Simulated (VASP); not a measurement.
# LiBr (Fm-3m) in VASP: single point with PBE

Aim: the single point of LiBr with PBE.

Program: VASP 6.6.1. These are calculated values, not measurements. Logs are shortened: lines on timing, memory, paths and dates and some standing lists are left out, and cuts for length are marked.

## 1. The cell of the first run

It takes space group Fm-3m (No. 225, cubic). Conventional cell: a = 5.500 Å, b = 5.500 Å, c = 5.500 Å, α = 90.00°, β = 90.00°, γ = 90.00°. Within 3.6 Å of Li (site symmetry m-3m) lie 6 Br at 2.75 Å. Br (site symmetry m-3m) has 6 Li at 2.75 Å within 3.6 Å.

## 2. Single point, PBE

The input, INCAR:

```
ALGO = Normal ; EDIFF = 1E-6
ENCUT = 520 ; GGA = PE
ISIF = 2 ; ISMEAR = 0
LASPH = T ; LCHARG = T
LELF = T ; LREAL = F
LVHAR = T ; LWAVE = F
NBANDS = 12 ; NELM = 80
PREC = Accurate ; SIGMA = 0.01
```

The input, KPOINTS:

```
k-points
0
Gamma
  10 10 10
```

The input, POSCAR:

```
LiBr
1.0
    0.0000000000      2.7500000000      2.7500000000
    2.7500000000      0.0000000000      2.7500000000
    2.7500000000      2.7500000000      0.0000000000
Li Br
1 1
Direct
    0.0000000000      0.0000000000      0.0000000000
    0.5000000000      0.5000000000      0.5000000000
```

Potentials or basis: VASP PAW PBE potentials, release 64 (Li_sv, Br).

The run is started by

```console
$ cat potpaw_PBE.64/Li_sv/POTCAR potpaw_PBE.64/Br/POTCAR > POTCAR
$ mpirun -np 1 vasp_std > vasp.out
```

OUTCAR:

```text
EDIFF = 1E-6
   ENCUT = 520
   GGA = PE
   ISIF = 2
   ISMEAR = 0
   LASPH = T
   LREAL = F
   NELM = 80
   PREC = Accurate

 ion  position               nearest neighbor table
   1  0.000  0.000  0.000-
   2  0.500  0.500  0.500-

  LATTYP: Found a face centered cubic cell.
 ALAT       =     5.5000000000

  Lattice vectors:

 A1 = (   0.0000000000,   2.7500000000,   2.7500000000)
 A2 = (   2.7500000000,   0.0000000000,   2.7500000000)
 A3 = (   2.7500000000,   2.7500000000,   0.0000000000)

Analysis of symmetry for initial positions (statically):
=====================================================================
 Subroutine PRICEL returns:
 Original cell was already a primitive cell.

 Routine SETGRP: Setting up the symmetry group for a
 face centered cubic supercell.

 Subroutine GETGRP returns: Found 48 space group operations
 (whereof 48 operations were pure point group operations)
 out of a pool of 48 trial point group operations.

The static configuration has the point symmetry O_h .

Analysis of symmetry for dynamics (positions and initial velocities):
=====================================================================
 Subroutine PRICEL returns:
 Original cell was already a primitive cell.

 Routine SETGRP: Setting up the symmetry group for a
 face centered cubic supercell.

 Subroutine GETGRP returns: Found 48 space group operations
 (whereof 48 operations were pure point group operations)
 out of a pool of 48 trial point group operations.

The dynamic configuration has the point symmetry O_h .

 Subroutine INISYM returns: Found 48 space group operations
 (whereof 48 operations are pure point group operations),
 and found     1 'primitive' translations

----------------------------------------------------------------------------------------

                                     Primitive cell

  volume of cell :      41.5938

  direct lattice vectors                    reciprocal lattice vectors
     0.000000000  2.750000000  2.750000000    -0.181818182  0.181818182  0.181818182
     2.750000000  0.000000000  2.750000000     0.181818182 -0.181818182  0.181818182
     2.750000000  2.750000000  0.000000000     0.181818182  0.181818182 -0.181818182

  length of vectors
     3.889087297  3.889087297  3.889087297     0.314918329  0.314918329  0.314918329

  position of ions in fractional coordinates (direct lattice)
     0.000000000  0.000000000  0.000000000
     0.500000000  0.500000000  0.500000000

  ion indices of the primitive-cell ions
   primitive index   ion index
                 1           1
                 2           2

----------------------------------------------------------------------------------------

 KPOINTS: k-points

Automatic generation of k-mesh.
 Grid dimensions read from file:
 generate k-points for:   10   10   10

 Generating k-lattice:

  Cartesian coordinates                     Fractional coordinates (reciprocal lattice)
    -0.018181818  0.018181818  0.018181818     0.100000000  0.000000000  0.000000000
     0.018181818 -0.018181818  0.018181818     0.000000000  0.100000000  0.000000000
     0.018181818  0.018181818 -0.018181818     0.000000000  0.000000000  0.100000000

  Length of vectors
     0.031491833  0.031491833  0.031491833

  Shift w.r.t. Gamma in fractional coordinates (k-lattice)
     0.000000000  0.000000000  0.000000000

 Subroutine IBZKPT returns following result:
 ===========================================

 Found     47 irreducible k-points:

 Following reciprocal coordinates:
            Coordinates               Weight
  0.000000  0.000000  0.000000      1.000000
  0.100000  0.000000  0.000000      8.000000
  0.200000  0.000000  0.000000      8.000000
  0.300000  0.000000  0.000000      8.000000
  0.400000  0.000000  0.000000      8.000000
  0.500000  0.000000  0.000000      4.000000
[... 16 lines left out ...]
  0.300000  0.300000  0.000000      6.000000
  0.400000  0.300000  0.000000     24.000000
 [... further k-points ...]
   k-points           NKPTS =     47   k-points in BZ     NKDIM =     47   number of bands    NBANDS=     12
   number of dos      NEDOS =    301   number of ions     NIONS =      2
   total plane-waves  NPLWV =  27000
   dimension x,y,z NGX =    30 NGY =   30 NGZ =   30
   dimension x,y,z NGXF=    60 NGYF=   60 NGZF=   60
   ions per type =               1   1
   NGX,Y,Z   is equivalent  to a cutoff of  12.82, 12.82, 12.82 a.u.
   NGXF,Y,Z  is equivalent  to a cutoff of  25.65, 25.65, 25.65 a.u.
 SYSTEM =  unknown system
   PREC   = accura    normal or accurate (medium, high low for compatibility)
   ISTART =      0    job   : 0-new  1-cont  2-samecut
   ICHARG =      2    charge: 1-file 2-atom 10-const
   ISPIN  =      1    spin polarized calculation?
   LNONCOLLINEAR =      F non collinear calculations
   LSORBIT =      F    spin-orbit coupling
   LASPH  =      T    aspherical Exc in radial PAW
   ENCUT  =  520.0 eV  38.22 Ry    6.18 a.u.   7.23  7.23  7.23*2*pi/ulx,y,z
   NELM   =     80;   NELMIN=  2; NELMDL= -5     # of ELM steps
   EDIFF  = 0.1E-05   stopping-criterion for ELM
   LREAL  =      F    real-space projection
   EDIFFG = 0.1E-04   stopping-criterion for IOM
   NSW    =      0    number of steps for IOM
   IBRION =     -1    ionic relax: 0-MD 1-quasi-New 2-CG
   NFREE  =      0    steps in history (QN), initial steepest desc. (CG)
   ISIF   =      2    stress and relaxation
   ISYM   =      2    0-nonsym 1-usesym 2-fastsym
   POTIM  = 0.5000    time-step for ionic-motion
   TEBEG  =    0.0;   TEEND  =   0.0 temperature during run
   PSTRESS=    0.0 pullay stress
   NELECT =      10.0000    total number of electrons
   NUPDOWN=      -1.0000    fix difference up-down
   EMIN   =  10.00;   EMAX   =-10.00  energy-range for DOS
   EFERMI =   0.00;   METHOD = LEGACY
   ISMEAR =     0;   SIGMA  =   0.01  broadening in eV -4-tet -1-fermi 0-gaus
   EFERMI_NEDOS =   21; number of points for ismear=-14 and -15
   IALGO  =     38    algorithm
   IMIX   =      4    mixing-type and parameters
     AMIX     =   0.40;   BMIX     =  1.00
     AMIX_MAG =   1.60;   BMIX_MAG =  1.00
  volume/ion in A,a.u.               =      20.80       140.34
  Fermi-wavevector in a.u.,A,eV,Ry     =   1.017963  1.923672 14.099029  1.036249
  Thomas-Fermi vector in A             =   2.151394
   LORBIT       =      0    0 simple, 1 ext, 2 COOP (PROOUT), +10 PAW based schemes
   GGA     = PE    functional components
   LHFCALC =     F    Hartree Fock is set to
   AEXX    =    0.0000 exact exchange contribution
   IVDW    =     0    specifies the selected vdW correction
   LEPSILON=     F    determine dielectric tensor
   LRPA    =     F    only Hartree local field effects (RPA)
 non-spin polarized calculation
 Gauss-broadening in eV      SIGMA  =   0.01
  energy-cutoff  :      520.00
  volume of cell :       41.59
 maximum number of plane-waves:      1139
 NGX is ok and might be reduce to    30
   NGX = 15   NGY = 15   NGZ = 15

 number of electron      10.0000002 magnetization

 Free energy of the ion-electron system (eV)
  ---------------------------------------------------
  ext. energy  EPLUGINS =         0.00000000
  ---------------------------------------------------
  free energy    TOTEN  =        -6.64432218 eV

  energy without entropy =       -6.64432218  energy(sigma->0) =       -6.64432218

 E-fermi :   0.3937     XC(G=0):  -8.4285

 val. band max:        0.3197294482   @ k =  -0.1000   0.1000   0.0000
 cond. band min:       5.2677265954   @ k =   0.0000   0.0000   0.0000
 fundamental gap:      4.9479971472
 Fermi energy:         0.3937178973

 k-point     1 :       0.0000    0.0000    0.0000
  band No.  band energies     occupation
      1     -44.0891      2.00000
      2     -13.1172      2.00000
      3       0.3160      2.00000
      4       0.3160      2.00000
      5       0.3160      2.00000
      6       5.2677      0.00000
      7      10.8171      0.00000
      8      10.8171      0.00000
      9      10.8171      0.00000
     10      12.5586      0.00000
     11      12.5586      0.00000
     12      12.5586      0.00000

 k-point     2 :       0.1000    0.0000    0.0000
  band No.  band energies     occupation
      1     -44.0890      2.00000
      2     -13.0761      2.00000
      3      -0.0780      2.00000
      4       0.2883      2.00000
      5       0.2883      2.00000
      6       5.6330      0.00000
      7      10.2487      0.00000
      8      10.7742      0.00000
      9      10.7742      0.00000
     10      11.7675      0.00000
     11      11.7676      0.00000
     12      12.8485      0.00000

 k-point     3 :       0.2000    0.0000    0.0000
  band No.  band energies     occupation
      1     -44.0887      2.00000
      2     -12.9650      2.00000
      3      -0.9183      2.00000
      4       0.2187      2.00000
      5       0.2187      2.00000
      6       6.1942      0.00000
      7       9.8618      0.00000
      8       9.9594      0.00000
      9       9.9594      0.00000
     10      12.1504      0.00000
     11      12.1505      0.00000
     12      13.1522      0.00000
[... 286 lines left out ...]
 k-point    23 :       0.3000    0.3000    0.0000
  band No.  band energies     occupation
      1     -44.0881      2.00000
      2     -12.7080      2.00000
      3      -1.6872      2.00000
      4      -0.4694      2.00000
      5      -0.4694      2.00000
      6       7.3246      0.00000
      7       8.1573      0.00000
      8       9.2497      0.00000
      9      11.6819      0.00000
     10      11.6819      0.00000
     11      14.8590      0.00000
     12      16.6870      0.00000

 k-point    24 :       0.4000    0.3000    0.0000
  band No.  band energies     occupation
      1     -44.0879      2.00000
      2     -12.6035      2.00000
      3      -2.0538      2.00000
      4      -0.7075      2.00000
      5      -0.5738      2.00000
      6       7.1204      0.00000
      7       8.0711      0.00000
      8       9.8195      0.00000
      9      11.4861      0.00000
     10      12.3289      0.00000
     11      15.8717      0.00000
     12      17.4386      0.00000

 [... further k-points ...]

------------------------ aborting loop because EDIFF is reached ----------------------------------------

  FORCE on cell =-STRESS in cart. coord.  units (eV):
  Direction    XX          YY          ZZ          XY          YZ          ZX
  --------------------------------------------------------------------------------------
  -------------------------------------------------------------------------------------
  Total        0.0334396      0.0334396      0.0334396     -0.0000000      0.0000000      0.0000000
  in kB        1.2880805      1.2880805      1.2880805     -0.0000000      0.0000000      0.0000000
  external PRESSURE =       1.2880805 kB  Pullay stress =       0.0000000 kB

 VOLUME and BASIS-vectors are now :
 -----------------------------------------------------------------------------
  energy-cutoff  :      520.00
  volume of cell :       41.59
      direct lattice vectors                 reciprocal lattice vectors
     0.000000000  2.750000000  2.750000000    -0.181818182  0.181818182  0.181818182
     2.750000000  0.000000000  2.750000000     0.181818182 -0.181818182  0.181818182
     2.750000000  2.750000000  0.000000000     0.181818182  0.181818182 -0.181818182

 POSITION                                       TOTAL-FORCE (eV/Angst)
 -----------------------------------------------------------------------------------
      0.00000      0.00000      0.00000         0.000000     -0.000000      0.000000
      2.75000      2.75000      2.75000         0.000000      0.000000     -0.000000
 -----------------------------------------------------------------------------------
    total drift:                               -0.000000     -0.000000      0.000000

  FREE ENERGIE OF THE ION-ELECTRON SYSTEM (eV)
  ---------------------------------------------------
  free  energy   TOTEN  =        -6.6443221842 eV

  energy  without entropy=       -6.6443221842  energy(sigma->0) =       -6.64432218
```

Wall time 17 s (1 thread of Intel Xeon Platinum 8559C (Emerald Rapids), shared host); peak memory 0.17 GiB.

Results:

* Free energy: -6.6443 eV
* Band gap on the k mesh: 4.95 eV

Caveat: the cutoff is under 1.25 times the usual one of these potentials, so pressure, stress and relaxed cells hold a basis-set (Pulay) error. A k mesh can miss the band edges.
